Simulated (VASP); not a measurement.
```
Te
1.0
    2.26716    -3.92683     0.00000
    2.26716     3.92683     0.00000
    0.00000     0.00000     5.95660
Te
3
Direct
  0.01654   0.28284   0.66667
  0.73370   0.73370   0.00000
  0.26630   0.00000   0.33333
```

These are PBE GGA, VASP's PBE PAW potentials (set 64) (plane waves; VASP) values and carry that method's errors. Numerical set-up: 480 eV cut-off, 6×6×4 Γ-centred mesh, Gaussian smearing of 0.050 eV, potentials Te.

Unless said otherwise, spin-orbit coupling is left out, though it shifts the bands of the heavy elements here.

### Question
Estimate the energy per atom (σ→0), largest force, band gap (on the k-mesh) with the smallest direct gap where there is one.

### Answer

```
Item                                                 Result
-----------------------------------  ----------------------
band gap (on the k-mesh)                            0.20 eV
smallest direct gap (on the k-mesh)                 0.20 eV
energy per atom (σ→0)                -303.0 kJ/mol of atoms
largest force                                    0.173 eV/Å
```

Only differences to runs with the same potentials and settings are physical.

The compound is Te in the trig structure. This cell was strained or had an atom moved on purpose.
